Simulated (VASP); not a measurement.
A convergence study with VASP on AlN (wurtzite): one setting is varied, all else stays as given below, so the limit is that of these other settings.

```
CELL_PARAMETERS angstrom
      1.55500    -2.69334     0.00000
      1.55500     2.69334     0.00000
      0.00000     0.00000     4.98000
ATOMIC_POSITIONS crystal
  Al 0.66667 0.33333 0.50000
  Al 0.33333 0.66667 0.00000
  N  0.66667 0.33333 0.88200
  N  0.33333 0.66667 0.38200
```

Calculation: PBEsol GGA, VASP's PBE PAW potentials (set 64) (plane waves; VASP). The tightest run used: 700 eV cut-off, 17×17×9 Γ-centred mesh, Gaussian smearing of 0.050 eV, potentials Al N.

**Question.** The settings run are 1×1×1 mesh; 2×2×1 mesh; 3×3×2 mesh; 4×4×2 mesh; 5×5×3 mesh; 6×6×3 mesh; 7×7×4 mesh; 8×8×4 mesh; 9×9×5 mesh; 10×10×6 mesh; 11×11×6 mesh; 12×12×7 mesh; 13×13×7 mesh; 14×14×8 mesh; 15×15×8 mesh; 16×16×9 mesh; 17×17×9 mesh. From which on does the energy per atom stay within 0.002 eV/atom of the tightest run?

**Answer.** From 6×6×3 mesh on: it is off by 0.0008 there and by no more than 0.002 in any finer run, while 5×5×3 mesh is off by 0.0021.
```
setting       E (eV/atom)  pressure (GPa)  irreducible k-points  difference judged (eV/atom)
------------  -----------  --------------  --------------------  ---------------------------
1×1×1 mesh        -4.7314           11.27                     1                       3.0991
2×2×1 mesh        -7.5859            0.43                     2                       0.2446
3×3×2 mesh        -7.7827            0.56                     6                       0.0478
4×4×2 mesh        -7.8223            0.44                     8                       0.0083
5×5×3 mesh        -7.8285            0.49                    10                       0.0021
6×6×3 mesh        -7.8297            0.50                    14                       0.0008
7×7×4 mesh        -7.8305            0.50                    24                       0.0001
8×8×4 mesh        -7.8306            0.50                    30                       0.0000
9×9×5 mesh        -7.8306            0.50                    36                       0.0000
10×10×6 mesh      -7.8306            0.50                    56                       0.0000
11×11×6 mesh      -7.8306            0.50                    64                       0.0000
12×12×7 mesh      -7.8306            0.50                    76                       0.0000
13×13×7 mesh      -7.8306            0.50                    84                       0.0000
14×14×8 mesh      -7.8306            0.50                   120                       0.0000
15×15×8 mesh      -7.8306            0.50                   135                       0.0000
16×16×9 mesh      -7.8306            0.50                   150                       0.0000
17×17×9 mesh      -7.8306            0.50                   165                       0.0000
```

The compound is AlN in the wurtzite structure. The cell was not relaxed at this level.
